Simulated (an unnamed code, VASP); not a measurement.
# AlN: VASP beside the unnamed code

One calculation is typed for both programs; each brings its own data sets. How far apart do they land? The cell is taken from a series of runs on this material, whose earlier steps may have relaxed, scaled, displaced or heated it; both programs get it as it stands.

Main program and level: unnamed code; plane waves, with VASP 6.6.1 beside it; LDA.

## 1. The structure

It takes space group P6_3mc (No. 186, hexagonal). Conventional cell: a = 3.089 Å, b = 3.089 Å, c = 4.943 Å, α = 90.00°, β = 90.00°, γ = 120.00°. N has 4 Al at 1.88 to 1.89 Å nearest. Nearest to Al lie 4 N at 1.88 to 1.89 Å. Farther neighbours and most contacts between anions are not listed.

Coordinates:

```
N Al
1.0
     3.08863    0.00000    0.00000
     0.00000    5.34964    0.00000
     0.00000    0.00000    4.94315
N Al
4 4
Direct
  0.00000 0.33333 0.37999
  0.50000 0.83333 0.37999
  0.50000 0.16667 0.87999
  0.00000 0.66667 0.87999
  0.00000 0.33333 0.99801
  0.50000 0.83333 0.99801
  0.50000 0.16667 0.49801
  0.00000 0.66667 0.49801
```

## 2. The unnamed code: zone-centre phonons, LDA

The unnamed code runs on its PAW soft_1 files.

Second derivatives magnify differences that forces hide, and they need a tight electronic threshold.

input.yaml reads:

```yaml
crystal:
  lattice:
    - [3.0886275229, 0.0, 0.0]
    - [0.0, 5.349640694, 0.0]
    - [0.0, 0.0, 4.9431470496]
  atoms:
    - { symbol: "N", position: [0.0, 0.3333319251, 0.3799905054] }
    - { symbol: "N", position: [0.5, 0.8333319251, 0.3799905054] }
    - { symbol: "N", position: [0.5, 0.1666680749, 0.8799905054] }
    - { symbol: "N", position: [1.0, 0.6666680749, 0.8799905054] }
    - { symbol: Al, position: [0.0, 0.3333340189, -0.0019905054] }
    - { symbol: Al, position: [0.5, 0.8333340189, -0.0019905054] }
    - { symbol: Al, position: [0.5, 0.1666659811, 0.4980094946] }
    - { symbol: Al, position: [1.0, 0.6666659811, 0.4980094946] }
kpoints:
  mp_grid: { grid: [8, 5, 5] }
hamiltonian:
  xc: lda
  pseudopotentials: { kind: paw, paw: { folder: soft_1 }, xc_functional: pbe }
scf:
  occupations: { method: fixed }
output:
  eigenvalues: true
phonons:
  method: dfpt
  dielectric: true
  rigid_motions: translations
```

Run with:

```sh
> dft run input.yaml --threads 4 --pin off --max-ram 16384MiB --backend cpu --events-out ev --progress --plain --runs-dir out
```

Numbers of over 12 decimals in the logs are rounded to 6 here.

Output:

```text
Engine: dft, aarch64-unknown-linux-gnu
Pseudopotentials: kind: paw
Pseudopotential: N, paw, valence charge 5, recommended cutoff 420 eV (normal), soft_1/N.paw
Pseudopotential: Al, paw, valence charge 3, recommended cutoff 420 eV (normal), soft_1/Al.paw
Functional definition: SPW92
  exchange = slater_x
  correlation = pw_c
Crystal: 8 atoms, lattice volume = 81.676 Å³
Basis set: ecut = 420 eV, 1595 PW (Γ), exchange–correlation on 48×72×72 points (8 copies of the dense FFT grid, shifted against one another)
Bands: 24, of which v1, the nominal top of the filled ones, is band 16 counted from 1 (15 counted from 0)
Symmetry: 8 space group operations
k-points: 101 of 200 (irreducible under 1 space group operation, time reversal used)
Non-local potential: N, projectors of the file, l = 0: 2, l = 1: 2, l = 2: 1
Non-local potential: Al, projectors of the file, l = 0: 2, l = 1: 2, l = 2: 1
PAW form: soft (Blöchl's): semilocal exchange-correlation on the pseudo side does not see the compensation charge
PAW frozen core: N, regenerated for the run's functional, and the local potential with it (the file was generated under x = pbe(κ = 0.804, μ = 0.219515), c = pbe(β = 0.066725))
PAW frozen core: Al, regenerated for the run's functional, and the local potential with it (the file was generated under x = pbe(κ = 0.804, μ = 0.219515), c = pbe(β = 0.066725))
PAW one-centre angular grid: N, 110 points (default); XC on 64 Gauss nodes
PAW one-centre angular grid: Al, 110 points (default); XC on 64 Gauss nodes
Initial density: superposition of atomic densities (chi_scale 0.1, normalization cell, long waves kept (reshape's long-wave potential 0.00 eV rms))
Initial wavefunctions: pseudopotential atomic-orbital guess
Functional: x = slater, c = lda
SCF iter   1: F=—  HF=-3565.556505 eV  |F-HF|=—  |Δ(HF+E_count)|=         —  Δρ=1.38e-1  dr2=1.86e1  ethr=3.10e-3  ⟨swp⟩=4.7  Hψ=10237  notcnv=0  defer=550
preconditioner: auto → none  [insulator: Δε(μ)=5.816 eV  Ē_g=14.375 eV  n_scr=10 (ndim 8)  ℏωp=23.2 eV  f_vac=0.000  ε∞_Penn≈3.6]
SCF iter   2: F=—  HF=-3560.380004 eV  |F-HF|=—  |Δ(HF+E_count)|=    5.18e0  Δρ=7.66e-2  dr2=2.87e0  ethr=3.10e-3  ⟨swp⟩=3.2  Hψ=6261  notcnv=0  defer=552
SCF iter   3: F=—  HF=-3559.504861 eV  |F-HF|=—  |Δ(HF+E_count)|=   8.75e-1  Δρ=2.21e-2  dr2=2.06e-1  ethr=3.10e-3  ⟨swp⟩=2.0  Hψ=5077  notcnv=0  defer=494
SCF iter   4: F=—  HF=-3559.425591 eV  |F-HF|=—  |Δ(HF+E_count)|=   7.93e-2  Δρ=8.32e-4  dr2=1.55e-4  ethr=6.45e-4  ⟨swp⟩=2.0  Hψ=2306  notcnv=0  defer=599
SCF iter   5: F=—  HF=-3559.425463 eV  |F-HF|=—  |Δ(HF+E_count)|=   1.28e-4  Δρ=2.32e-4  dr2=1.30e-5  ethr=4.84e-7  ⟨swp⟩=2.0  Hψ=3703  notcnv=0  defer=599
SCF iter   6: F=—  HF=-3559.425454 eV  |F-HF|=—  |Δ(HF+E_count)|=   8.63e-6  Δρ=2.09e-5  dr2=1.52e-7  ethr=4.05e-8  ⟨swp⟩=2.0  Hψ=3682  notcnv=0  defer=361
SCF iter   7: F=—  HF=-3559.425454 eV  |F-HF|=—  |Δ(HF+E_count)|=   1.91e-7  Δρ=4.21e-6  dr2=5.44e-9  ethr=4.75e-10  ⟨swp⟩=1.4  Hψ=2912  notcnv=0  defer=343
SCF iter   8: F=-3559.425454 eV  HF=-3559.425454 eV  |F-HF|=3.18e-12  |Δ(HF+E_count)|=  3.06e-10  Δρ=1.03e-7  dr2=5.88e-12  ethr=1.00e-12  ⟨swp⟩=11.1  Hψ=16892  notcnv=0
SCF 1 converged in 8 iterations: F = -3559.425454 eV  dr2 = 5.88e-12
  greatest PAW one-centre occupation: 0.783 electrons in one spin orbital (limit 2), on the N atom at site 3 (counted from 0), in its partial waves of l = 0
NSCF: frozen V_eff on 6 k-points
DFPT response loops at Γ: preconditioner auto → none (the input reference at scf.mixing.eps_inf says where Resta's filter doesn't serve); β = 0.50; Broyden in place of MSR1
── the response to a field inside a basis, on 8×6×6 k-points: an SCF that follows is theirs, and a resumed run solves both again ──
Bands: 17, of which v1, the nominal top of the filled ones, is band 16 counted from 1 (15 counted from 0)
k-points: 36 of 288 (time reversal used)
Initial density: handed on by an earlier stage of this run
Initial wavefunctions: pseudopotential atomic-orbital guess (no wavefunctions were taken with the density)
Eigensolver: Dense (36 Hₖ)
SCF iter   1: F=—  HF=-3559.417273 eV  |F-HF|=—  |Δ(HF+E_count)|=         —  Δρ=2.08e-4  dr2=7.60e-6  ethr=1.00e-1
preconditioner: auto → none  [insulator: Δε(μ)=4.928 eV  Ē_g=11.006 eV  n_scr=10 (ndim 8)  ℏωp=23.2 eV  f_vac=0.000  ε∞_Penn≈5.5]
SCF iter   2: F=—  HF=-3559.417271 eV  |F-HF|=—  |Δ(HF+E_count)|=   1.57e-6  Δρ=9.13e-5  dr2=1.90e-6  ethr=2.37e-8
SCF iter   3: F=—  HF=-3559.417271 eV  |F-HF|=—  |Δ(HF+E_count)|=   8.78e-8  Δρ=3.82e-5  dr2=4.20e-7  ethr=5.95e-9
SCF iter   4: F=-3559.417271 eV  HF=-3559.417271 eV  |F-HF|=5.90e-10  |Δ(HF+E_count)|=   9.48e-8  Δρ=3.09e-6  dr2=2.34e-9  ethr=1.31e-9
SCF 1 converged in 4 iterations: F = -3559.417271 eV  dr2 = 2.34e-9
DFPT response loops at Γ: mixed as the last ones told, above
SCF converged after 8 iterations
Free energy (F): -3559.425454 eV
Harris-Foulkes:  -3559.425454 eV  (|F-HF|=3.18e-12)
Internal energy: -3559.425454 eV  (E = F + TS)
E sigma→0 (E₀):  -3559.425454 eV
Fermi energy:    7.095370 eV
--- Per-component energies (eV) ---
  E_band       = 58.775637
  E_kinetic    = 627.971922
  E_local      = -835.474157  (includes V_loc(G=0)·N_el)
  E_nonlocal   = 186.796613
  E_hartree    = 304.773410
  E_xc         = -392.801230
  E_vxc        = -427.724268  (∫ρ·V_xc dr)
  E_paw        = -2258.651352  (= ΣΔE_a)
  E_vpaw       = -102.344571  (= ΣTr[D̂ρ^β])
  E_aug_tail   = 0.003283  (compensation charges beyond the density's cutoff)
  E_ewald      = -1192.586985
  E_core_change = 0.543042  (= ΣΔE_core)
  E_smearing   = -0.000000  (= −TS)
  E_closure    = -0.000000  (closes the sum)
  Σ components = -3559.425454   (vs F -3559.425454, Δ=0.00e0)
--- Band table (eV; the first three rows and the last of 101) ---
  k-point 0: bands = [... 12 lower, 6.3868, 6.8673, 6.8673, 7.0954, 11.5112, 12.8282, 12.8357, 13.8319, ... 4 higher]
  k-point 1: bands = [... 12 lower, 6.2682, 6.2709, 6.8007, 6.8008, 12.1620, 12.2571, 12.9243, 13.9320, ... 4 higher]
  k-point 2: bands = [... 12 lower, 6.4271, 6.4272, 6.6305, 6.6305, 12.0743, 12.7215, 13.2740, 13.9421, ... 4 higher]
  k-point 100: bands = [... 12 lower, 5.7245, 5.7245, 6.1411, 6.1411, 12.3256, 12.3256, 13.0808, 13.0808, ... 4 higher]
--- Phonons (Γ-DFPT): 6 representative perturbations + reference, on 101 of 200 k-points (Σ response iterations 18) ---
  k mesh reduced under 1 symmetry operation, with k and −k counted as one. Each operation leaves every solved perturbation unchanged. A smaller set is not considered because the run solves the response to a homogeneous field
  ASR residual: 2.914e-5 → 0.000e0 eV/Å²; symmetrization residual: 1.062e-6 eV/Å²
  ASR residual per site (eV/Å²): 2.91e-5 2.91e-5 2.91e-5 2.91e-5 2.87e-5 2.87e-5 2.87e-5 2.87e-5
  Γ frequencies (cm⁻¹): 0.00 0.00 0.00 224.28 239.52 239.52 306.10 342.52 406.04 503.96 525.56 553.57 620.94 645.28 667.46 667.53 667.53 678.90 678.90 681.60 682.90 729.82 736.24 755.04
  ε∞ (high-frequency dielectric tensor):
        4.398108     0.000000     0.000000
        0.000000     4.398513     0.000000
        0.000000     0.000000     4.621325
  ε⁰ (static dielectric tensor: ions relaxed, cell fixed):
        8.010190     0.000000     0.000000
        0.000000     8.012691     0.000000
        0.000000     0.000000     9.510348
  ε⁰ − ε∞ (ionic part):
        3.612081     0.000000     0.000000
        0.000000     3.614178     0.000000
        0.000000     0.000000     4.889023
  softest optical mode at Γ: 224.28 cm⁻¹; the repairs (sum rule, projections) moved no ω² at Γ by more than (1.04 cm⁻¹)²
  Born effective charges Z* (e; rows j = field, columns β = displacement):
    site 0:
        -2.52386   -0.00000    0.00000
        -0.00000   -2.52458    0.00008
         0.00000   -0.00003   -2.68561
    site 1:
        -2.52386   -0.00000    0.00000
        -0.00000   -2.52458    0.00008
         0.00000   -0.00003   -2.68561
    site 2:
        -2.52386    0.00000   -0.00000
         0.00000   -2.52458   -0.00008
        -0.00000    0.00003   -2.68561
    site 3:
        -2.52386    0.00000   -0.00000
         0.00000   -2.52458   -0.00008
        -0.00000    0.00003   -2.68561
    site 4:
         2.52386    0.00000   -0.00000
        -0.00000    2.52458   -0.00001
        -0.00000    0.00003    2.68561
    site 5:
[...]
site 6:
[...]
site 7:
[...]
Z* charge neutrality: 7.776e-3 e pre-enforcement
  solved inside a basis spanned on kpoints, on 8×6×6 k-points, its susceptibility summed on 12×6×8: ε∞ is read to err by 1.5e-2, Z* by 1.4e-2 e (field_mesh: kpoints solves on kpoints); Z* is corrected for what the basis lacks
  optical modes at Γ without the LO–TO term, one row a degenerate level:
      ω (cm⁻¹)  modes    IR ((D/Å)²/amu)
[...]
optical modes at Γ + LO–TO along q̂ = [1.0000, 0.0000, 0.0000]:
      ω (cm⁻¹)  modes    IR ((D/Å)²/amu)
[...]
optical modes at Γ + LO–TO along q̂ = [0.0000, 1.0000, 0.0000]:
      ω (cm⁻¹)  modes    IR ((D/Å)²/amu)
[...]
optical modes at Γ + LO–TO along q̂ = [0.0000, 0.0000, 1.0000]:
      ω (cm⁻¹)  modes    IR ((D/Å)²/amu)
[...]
678.90      1            63.7898
        678.90      1            63.7532
        681.60      1             0.0000
        682.90      1             0.0000
        729.82      1             0.0000
        736.24      1             0.0000
        755.04      1             0.0000
        890.77      1            72.1870
```

Wall time 63 s (4 threads of Arm Neoverse V1, shared host); peak memory 1.1 GiB.

(Part 1 of 3 ends here.)

[Lines on the potential files, build, host, timing and source positions are cut from VASP's logs without a mark.]

[Logs are printed without paths, hosts, clocks, repeated set-up lines and the standing remarks that a program may print on its own settings, such as how far it seeks lower states.]

[Hosts, paths, dates, database ids (printed as entryN), source tags and the programs' standing remarks are cut or masked in the printed files.]

[VASP runs that did not converge can be left out without a line of their own.]
